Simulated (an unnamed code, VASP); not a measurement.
# InTe in two plane-wave programs, part 2 of 2

One calculation is typed for both programs; each brings its own data sets. How far apart do they land? The cell is taken from a series of runs on this material, whose earlier steps may have relaxed, scaled, displaced or heated it; both programs get it as it stands.

VASP 6.6.1 and the unnamed code.

So far: The starting structure; VASP: zone-centre phonons, PBE.

## 2. VASP: zone-centre phonons, PBE (continued)

Level of this step: PBE; plane waves and PAW (In_d, Te) (VASP).

Numbers of over 12 decimals in the logs are rounded to 6 here.

OUTCAR, selected parts (step 2):

```text
ion  position               nearest neighbor table
   1  0.331  0.662  0.360-   2 2.83   3 2.89   3 2.91   3 2.91
   2  0.331  0.662  0.278-   1 2.83   4 2.89   4 2.91   4 2.91
   3  0.669  0.338  0.399-   1 2.89   1 2.91   1 2.91
   4  0.669  0.338  0.239-   2 2.89   2 2.91   2 2.91

  LATTYP: Found a base centered orthorhombic cell.
 ALAT       =     4.5585689157
 B/A-ratio  =     1.6654334688
 C/A-ratio  =     7.5681663781

 Subroutine GETGRP returns: Found  4 space group operations
 (whereof  2 operations were pure point group operations)

The static configuration has the point symmetry C_1h.
 The point group associated with its full space group is C_2v.

 Found     25 irreducible k-points:

   k-points           NKPTS =     25   k-points in BZ     NKDIM =     25   number of bands    NBANDS=     25

   dimension x,y,z NGX =    36 NGY =   32 NGZ =  252
   dimension x,y,z NGXF=    72 NGYF=   64 NGZF=  504

   ENCUT  =  500.0 eV  36.75 Ry    6.06 a.u.   8.31  8.07 62.90*2*pi/ulx,y,z

   NELECT =      38.0000    total number of electrons

 k-points in reciprocal lattice and weights: Automatic mesh
   0.00000000  0.00000000  0.00000000       0.012
   0.11111111  0.00000000  0.00000000       0.049
   0.22222222  0.00000000  0.00000000       0.049
   0.33333333  0.00000000  0.00000000       0.049
   0.44444444  0.00000000  0.00000000       0.049
   0.00000000  0.11111111  0.00000000       0.025
   0.11111111  0.11111111  0.00000000       0.049
   0.22222222  0.11111111  0.00000000       0.049
   0.33333333  0.11111111  0.00000000       0.049
[...]
0.00000000  0.44444444  0.00000000       0.025
   0.11111111  0.44444444  0.00000000       0.025

 average (electrostatic) potential at core
       1-103.9450       2-103.9451       3 -96.7816       4 -96.7817

  Total       -1.5746723     -0.4113391      0.0128300     -0.0000000      0.0000000      0.0000000
  in kB       -4.2259781     -1.1039185      0.0344320     -0.0000000      0.0000000      0.0000000
  external PRESSURE =      -1.7651548 kB  Pullay stress =       0.0000000 kB

  energy-cutoff  :      500.00
  volume of cell :      597.00
      direct lattice vectors                 reciprocal lattice vectors
     4.558568916  0.000000000  0.000000000     0.219367091  0.131717715  0.000000000
    -2.279284458  3.795996621  0.000000000     0.000000000  0.263435429  0.000000000
     0.000000000  0.000000000 34.500008000     0.000000000  0.000000000  0.028985501

 POSITION                                       TOTAL-FORCE (eV/Angst)
 -----------------------------------------------------------------------------------
      0.00000      2.51392     12.41464        -0.000000     -0.000190     -0.009355
      0.00000      2.51392      9.58536        -0.000000     -0.000190      0.009355
      2.27928      1.28207     13.75016         0.000000      0.000190      0.011416
      2.27928      1.28207      8.24984         0.000000      0.000190     -0.011416
 -----------------------------------------------------------------------------------
    total drift:                               -0.000019     -0.001583      0.000042

 Eigenvectors and eigenvalues of the dynamical matrix
 ----------------------------------------------------

   1 f  =    5.651787 THz    35.511222 2PiTHz  188.523305 cm-1    23.373900 meV
             X         Y         Z           dx          dy          dz
      0.000000  2.513924 12.414637    -0.000000   -0.022180   -0.657804
      0.000000  2.513924  9.585363    -0.000000   -0.022180    0.657804
      2.279284  1.282073 13.750157     0.000000    0.020978    0.257607
      2.279284  1.282073  8.249843     0.000000    0.020978   -0.257607

   2 f  =    4.376497 THz    27.498339 2PiTHz  145.984214 cm-1    18.099728 meV
             X         Y         Z           dx          dy          dz
      0.000000  2.513924 12.414637    -0.000000   -0.069188   -0.508716
      0.000000  2.513924  9.585363     0.000000    0.069188   -0.508716
      2.279284  1.282073 13.750157     0.000000    0.071278    0.480979
      2.279284  1.282073  8.249843    -0.000000   -0.071278    0.480979

   3 f  =    3.964932 THz    24.912402 2PiTHz  132.255891 cm-1    16.397633 meV
             X         Y         Z           dx          dy          dz
      0.000000  2.513924 12.414637    -0.000000   -0.512145    0.034183
      0.000000  2.513924  9.585363    -0.000000   -0.512145   -0.034183
      2.279284  1.282073 13.750157     0.000000    0.486339    0.003588
      2.279284  1.282073  8.249843     0.000000    0.486339   -0.003588

   4 f  =    3.890719 THz    24.446107 2PiTHz  129.780409 cm-1    16.090713 meV
             X         Y         Z           dx          dy          dz
      0.000000  2.513924 12.414637     0.513443   -0.000000    0.000000
      0.000000  2.513924  9.585363     0.513443   -0.000000   -0.000000
      2.279284  1.282073 13.750157    -0.486186    0.000000    0.000000
      2.279284  1.282073  8.249843    -0.486186    0.000000   -0.000000

   5 f  =    3.831688 THz    24.075204 2PiTHz  127.811343 cm-1    15.846580 meV
             X         Y         Z           dx          dy          dz
      0.000000  2.513924 12.414637     0.000000    0.500186   -0.072190
      0.000000  2.513924  9.585363    -0.000000   -0.500186   -0.072190
      2.279284  1.282073 13.750157    -0.000000   -0.489850    0.068190
      2.279284  1.282073  8.249843     0.000000    0.489850    0.068190

   6 f  =    3.737980 THz    23.486418 2PiTHz  124.685576 cm-1    15.459034 meV
             X         Y         Z           dx          dy          dz
      0.000000  2.513924 12.414637    -0.503293    0.000000   -0.000000
      0.000000  2.513924  9.585363     0.503293   -0.000000   -0.000000
      2.279284  1.282073 13.750157     0.496686   -0.000000    0.000000
      2.279284  1.282073  8.249843    -0.496686    0.000000    0.000000

   7 f  =    2.314786 THz    14.544227 2PiTHz   77.212938 cm-1     9.573180 meV
             X         Y         Z           dx          dy          dz
      0.000000  2.513924 12.414637    -0.000000    0.011137    0.257148
      0.000000  2.513924  9.585363    -0.000000    0.011137   -0.257148
      2.279284  1.282073 13.750157     0.000000   -0.011204    0.658502
      2.279284  1.282073  8.249843     0.000000   -0.011204   -0.658502

   8 f  =    0.955974 THz     6.006563 2PiTHz   31.887866 cm-1     3.953590 meV
             X         Y         Z           dx          dy          dz
      0.000000  2.513924 12.414637     0.496686    0.000000    0.000000
      0.000000  2.513924  9.585363    -0.496686   -0.000000    0.000000
      2.279284  1.282073 13.750157     0.503293    0.000000   -0.000000
      2.279284  1.282073  8.249843    -0.503293   -0.000000   -0.000000

   9 f  =    0.905850 THz     5.691623 2PiTHz   30.215903 cm-1     3.746293 meV
             X         Y         Z           dx          dy          dz
      0.000000  2.513924 12.414637    -0.000000    0.495002    0.002211
      0.000000  2.513924  9.585363     0.000000   -0.495002    0.002211
      2.279284  1.282073 13.750157    -0.000000    0.504942   -0.001285
      2.279284  1.282073  8.249843     0.000000   -0.504942   -0.001285

  10 f/i=    0.002620 THz     0.016460 2PiTHz    0.087382 cm-1     0.010834 meV
             X         Y         Z           dx          dy          dz
      0.000000  2.513924 12.414637    -0.000000   -0.486920   -0.000108
      0.000000  2.513924  9.585363    -0.000000   -0.486920    0.000108
      2.279284  1.282073 13.750157    -0.000000   -0.512746   -0.000446
      2.279284  1.282073  8.249843    -0.000000   -0.512746    0.000446

  11 f/i=    0.003458 THz     0.021728 2PiTHz    0.115352 cm-1     0.014302 meV
             X         Y         Z           dx          dy          dz
      0.000000  2.513924 12.414637     0.486186   -0.000000    0.000000
      0.000000  2.513924  9.585363     0.486186   -0.000000    0.000000
      2.279284  1.282073 13.750157     0.513443   -0.000000    0.000000
      2.279284  1.282073  8.249843     0.513443   -0.000000    0.000000

  12 f/i=    0.007265 THz     0.045647 2PiTHz    0.242332 cm-1     0.030045 meV
             X         Y         Z           dx          dy          dz
      0.000000  2.513924 12.414637     0.000000    0.000376   -0.485790
      0.000000  2.513924  9.585363     0.000000   -0.000376   -0.485790
      2.279284  1.282073 13.750157     0.000000    0.000450   -0.513817
      2.279284  1.282073  8.249843     0.000000   -0.000450   -0.513817

 ELASTIC MODULI CONTR FROM IONIC RELAXATION (kBar)
 Direction    XX          YY          ZZ          XY          YZ          ZX
 --------------------------------------------------------------------------------
 XX         -51.3175    -22.3719    -36.6128     -0.0000     -0.0000      0.0000
 YY         -22.3719    -53.2565    -35.7432     -0.0000      0.0000      0.0000
 ZZ         -36.6128    -35.7432   -143.9191     -0.0000     -0.0000      0.0000
 XY          -0.0000     -0.0000     -0.0000     -9.1507     -0.0000      0.0000
 YZ          -0.0000     -0.0000      0.0000     -0.0000    -33.9209     -0.0000
 ZX           0.0000      0.0000      0.0000     -0.0000     -0.0000    -67.3228
 --------------------------------------------------------------------------------
```

## 3. The unnamed code: zone-centre phonons, PBE

The unnamed code runs on its PAW soft_1 files.

The same cell, functional and mesh now go to the unnamed code, which takes its cutoff from its data sets.

Input file input.yaml:

```yaml
crystal:
  lattice:
    - [4.5585689157, 0.0, 0.0]
    - [-2.2792844578, 3.7959966211, 0.0]
    - [0.0, 0.0, 34.500008]
  atoms:
    - { symbol: In, position: [0.3311282963, 0.6622565926, 0.3598444648] }
    - { symbol: In, position: [0.3311282963, 0.6622565926, 0.2778365467] }
    - { symbol: Te, position: [0.6688717037, 0.3377434074, 0.3985551902] }
    - { symbol: Te, position: [0.6688717037, 0.3377434074, 0.2391258213] }
  periodic: [true, true, false]
kpoints:
  mp_grid: { grid: [9, 9, 1] }
hamiltonian:
  xc: pbe
  pseudopotentials: { kind: paw, paw: { folder: soft_1 } }
scf:
  occupations: { method: fixed }
output:
  eigenvalues: true
phonons:
  method: dfpt
```

Command:

```bash
$ dft run input.yaml --threads 4 --pin off --max-ram 16384MiB --backend cpu --events-out ev --progress --plain --runs-dir out
```

The program printed:

```text
Warning: crystal.symmetry: narrowed to the stabiliser of the run's FFT grids — unitary ops 4 → 2. A phonons.method: dfpt run fills in the rows of the dynamical matrix that it does not solve by its symmetry operations, which is exact only for operations that map its FFT grids onto themselves: filled in by any other, the frequencies could depend on the order in which like atoms are typed, or, by more than the grids' own error, on where the crystal sits among the grids' points. Excluded: 2 operations. The run can therefore solve more perturbations, solve them on more k-points, or both, and cost more. [rest of the remark cut]
Engine: dft, x86_64-unknown-linux-gnu
Pseudopotentials: kind: paw
Pseudopotential: In, paw, valence charge 13, recommended cutoff 420 eV (normal), soft_1/In.paw
Pseudopotential: Te, paw, valence charge 16, recommended cutoff 420 eV (normal), soft_1/Te.paw
Functional definition: PBE
  parameter kappa = 0.804
  parameter beta = 0.066725
  exchange = pbe_x(kappa = kappa, mu = beta*pi^2/3)
  correlation = pbe_c(beta = beta)
Crystal: 4 atoms, lattice volume = 596.999 Å³
Basis set: ecut = 420 eV, 11685 PW (Γ), exchange–correlation on 64×64×480 points (8 copies of the dense FFT grid, shifted against one another)
Bands: 35, of which v1, the nominal top of the filled ones, is band 29 counted from 1 (28 counted from 0)
Symmetry: 4 space group operations
k-points: 25 of 81 (irreducible under 2 space group operations, time reversal used)
Non-local potential: In, projectors of the file, l = 0: 2, l = 1: 2, l = 2: 2, l = 3: 1
Non-local potential: Te, projectors of the file, l = 0: 2, l = 1: 2, l = 2: 2, l = 3: 1
PAW form: soft (Blöchl's): semilocal exchange-correlation on the pseudo side does not see the compensation charge
PAW one-centre angular grid: In, 590 points (default); XC on 64 Gauss nodes
PAW one-centre angular grid: Te, 590 points (default); XC on 64 Gauss nodes
Initial density: superposition of atomic densities (neutral atoms: chi_scale 0, normalization atom)
Initial wavefunctions: pseudopotential atomic-orbital guess
Functional: x = pbe(κ = 0.804, μ = 0.219515), c = pbe(β = 0.066725)
iter 1 solved again at ethr=1.66e-3 eV; its pass at ethr=3.10e-3 eV (dr2=9.64e-1 eV) is discarded
SCF iter   1: F=—  HF=-25157.448578 eV  |F-HF|=—  |Δ(HF+E_count)|=         —  Δρ=1.00e-2  dr2=9.64e-1  ethr=1.66e-3  ⟨swp⟩=1.1  Hψ=4718  notcnv=0  defer=93
preconditioner: auto → Resta (q_TF=auto, 1.850 Å⁻¹)  ε∞=1.5  [insulator: Δε(μ)=1.075 eV  Ē_g=12.759 eV  n_scr=82 (ndim 8)  ℏωp=9.4 eV  f_vac=0.721  ε∞_Penn≈1.5  vacuum switching on, ρ_ref=1.2e-2 e/Å³]
SCF iter   2: F=—  HF=-25157.291873 eV  |F-HF|=—  |Δ(HF+E_count)|=   1.57e-1  Δρ=5.51e-3  dr2=2.87e-1  ethr=1.66e-3  ⟨swp⟩=3.7  Hψ=1501  notcnv=0  defer=100
SCF iter   3: F=—  HF=-25157.290164 eV  |F-HF|=—  |Δ(HF+E_count)|=   1.71e-3  Δρ=2.96e-3  dr2=1.80e-1  ethr=4.96e-4  ⟨swp⟩=4.2  Hψ=1857  notcnv=0  defer=100
SCF iter   4: F=—  HF=-25157.264621 eV  |F-HF|=—  |Δ(HF+E_count)|=   2.55e-2  Δρ=8.85e-4  dr2=4.02e-3  ethr=3.10e-4  ⟨swp⟩=3.0  Hψ=1071  notcnv=0  defer=100
SCF iter   5: F=—  HF=-25157.266959 eV  |F-HF|=—  |Δ(HF+E_count)|=   2.34e-3  Δρ=3.32e-4  dr2=7.75e-4  ethr=6.94e-6  ⟨swp⟩=3.4  Hψ=1964  notcnv=0  defer=100
SCF iter   6: F=—  HF=-25157.266897 eV  |F-HF|=—  |Δ(HF+E_count)|=   6.27e-5  Δρ=1.41e-4  dr2=7.57e-5  ethr=1.34e-6  ⟨swp⟩=2.5  Hψ=1495  notcnv=0  defer=100
SCF iter   7: F=—  HF=-25157.266959 eV  |F-HF|=—  |Δ(HF+E_count)|=   6.28e-5  Δρ=3.48e-5  dr2=1.23e-5  ethr=1.31e-7  ⟨swp⟩=3.1  Hψ=1768  notcnv=0  defer=100
SCF iter   8: F=—  HF=-25157.266956 eV  |F-HF|=—  |Δ(HF+E_count)|=   3.25e-6  Δρ=1.08e-5  dr2=1.07e-6  ethr=2.13e-8  ⟨swp⟩=2.4  Hψ=1519  notcnv=0  defer=99
SCF iter   9: F=—  HF=-25157.267052 eV  |F-HF|=—  |Δ(HF+E_count)|=   9.57e-5  Δρ=2.51e-6  dr2=4.21e-8  ethr=1.85e-9  ⟨swp⟩=3.2  Hψ=1716  notcnv=0  defer=99
SCF iter  10: F=—  HF=-25157.267052 eV  |F-HF|=—  |Δ(HF+E_count)|=   4.82e-9  Δρ=8.72e-7  dr2=5.16e-9  ethr=7.26e-11  ⟨swp⟩=2.8  Hψ=1695  notcnv=0  defer=99
SCF iter  11: F=-25157.267052 eV  HF=-25157.267052 eV  |F-HF|=1.56e-10  |Δ(HF+E_count)|=  2.29e-10  Δρ=1.32e-7  dr2=7.61e-11  ethr=1.00e-12  ⟨swp⟩=27.0  Hψ=9826  notcnv=0
SCF 1 converged in 11 iterations: F = -25157.267052 eV  dr2 = 7.61e-11
  greatest PAW one-centre occupation: 0.998 electrons in one spin orbital (limit 2), on the Te atom at site 2 (counted from 0), in its partial waves of l = 2
DFPT response loops at Γ: preconditioner auto → none (the input reference at scf.mixing.eps_inf says where Resta's filter doesn't serve); β = 0.50; Broyden in place of MSR1
SCF converged after 11 iterations
Free energy (F): -25157.267052 eV
Harris-Foulkes:  -25157.267052 eV  (|F-HF|=1.56e-10)
Internal energy: -25157.267052 eV  (E = F + TS)
E sigma→0 (E₀):  -25157.267052 eV
Fermi energy:    -5.342037 eV
--- Per-component energies (eV) ---
  E_band       = -1387.013129
  E_kinetic    = 777.074737
  E_local      = -111443.966335  (includes V_loc(G=0)·N_el)
  E_nonlocal   = 786.016114
  E_hartree    = 55110.157616
  E_xc         = -528.282122
  E_vxc        = -379.030305  (∫ρ·V_xc dr)
  E_paw        = -17761.530190  (= ΣΔE_a)
  E_vpaw       = -1347.423479  (= ΣTr[D̂ρ^β])
  E_aug_tail   = 0.000491  (compensation charges beyond the density's cutoff)
  E_ewald      = 47903.262636
  E_smearing   = -0.000000  (= −TS)
  E_closure    = 0.000000  (closes the sum)
  Σ components = -25157.267052   (vs F -25157.267052, Δ=0.00e0)
--- Band table (eV; the first three rows and the last of 25) ---
  k-point 0: bands = [... 25 lower, -5.9807, -5.9062, -5.7947, -5.4149, -4.3465, -3.4386, -1.9222 (-1.9222°), -1.7532 (-1.7532°), ... 2 higher]
  k-point 1: bands = [... 25 lower, -6.3711, -6.2605, -6.1203, -5.3420, -3.8158, -3.0320, -2.0095, -1.7475 (-1.7475°), ... 2 higher]
  k-point 2: bands = [... 25 lower, -6.8724, -6.6058, -6.4296, -5.4705, -3.5286, -3.2173, -1.5486, -1.4563 (-1.4563°), ... 2 higher]
  k-point 24: bands = [... 25 lower, -7.5341, -7.2937, -6.7168, -5.9936, -3.0606, -2.5563, -1.8460, -0.9391, ... 2 higher]
  ° read free of the cell's end (the report's vacuum.weakly_bound_levels)
--- Phonons (Γ-DFPT): 12 representative perturbations + reference, on 25 of 81 k-points (Σ response iterations 48) ---
  ASR residual: 1.778e-4 → 0.000e0 eV/Å²; symmetrization residual: 5.266e-5 eV/Å²
  The last average, over the group as it would stand without the narrowing to the FFT grids, took up to 9.955e-6 eV/Å² of the zone centre's force constants
  ASR residual per site (eV/Å²): 1.64e-4 1.78e-4 1.26e-4 1.37e-4
  Γ frequencies (cm⁻¹): 0.00 0.00 0.00 30.59 31.53 77.16 124.41 127.74 129.52 132.18 145.89 188.23
  non-analytic LO–TO correction: not included (Born effective charges unavailable; polar crystals: no LO–TO splitting at Γ)
```

Wall time 2 min (4 threads of Intel Xeon Platinum 8488C (Sapphire Rapids), shared host); peak memory 2.3 GiB.

The column dr2 measures how far the density is from self-consistency, as an energy; F and HF (Harris–Foulkes) agree once it is small.

## 4. Comparison

Known differences besides the potentials themselves: fixed occupations in the unnamed code, narrow Gaussian smearing in VASP; the unnamed code cuts the interaction across the vacuum, VASP repeats the sheet without a dipole correction; the data sets hold 58 valence electrons in the unnamed code (on its PAW soft_1 files) and 38 in VASP; the cutoff is 420 eV in the unnamed code and 500 eV in VASP. Total energies have different zeros and are not compared.

Compared:

```tsv
quantity	unnamed code	VASP	difference
optical mode 1 (cm⁻¹)	30.6	30.2	+0.4
optical mode 2 (cm⁻¹)	31.5	31.9	-0.4
optical mode 3 (cm⁻¹)	77.2	77.2	-0.07 %
optical mode 4 (cm⁻¹)	124.4	124.7	-0.22 %
optical mode 5 (cm⁻¹)	127.7	127.8	-0.06 %
optical mode 6 (cm⁻¹)	129.5	129.8	-0.20 %
optical mode 7 (cm⁻¹)	132.2	132.3	-0.06 %
optical mode 8 (cm⁻¹)	145.9	146.0	-0.06 %
optical mode 9 (cm⁻¹)	188.2	188.5	-0.16 %
```

Modes are paired by rising frequency, not by their patterns, so a pair may set unlike modes beside each other; they are those without the splitting of longitudinal modes. Where the cell holds vacuum, a pressure given here is an average over it and none of the material.

## 5. Results

```json
{
 "r.m.s. difference of the optical zone-centre modes, each program's sorted by frequency (zone-centre phonons, PBE)": "0.24 cm⁻¹"
}
```

What this shows: The r.m.s. difference of the optical zone-centre modes, each program's sorted by frequency is 0.24 cm⁻¹ (zone-centre phonons, PBE). The data sets hold unlike numbers of valence electrons (58 in the unnamed code and 38 in VASP), so part of the differences may come from the potentials. How closely two codes agree says nothing of how well the functional describes the real material.

[Lines on the potential files, build, host, timing and source positions are cut from VASP's logs without a mark.]

[Logs are printed without paths, hosts, clocks, repeated set-up lines and the standing remarks that a program may print on its own settings, such as how far it seeks lower states.]

[Hosts, paths, dates, database ids (printed as entryN), source tags and the programs' standing remarks are cut or masked in the printed files.]

[VASP runs that did not converge can be left out without a line of their own.]
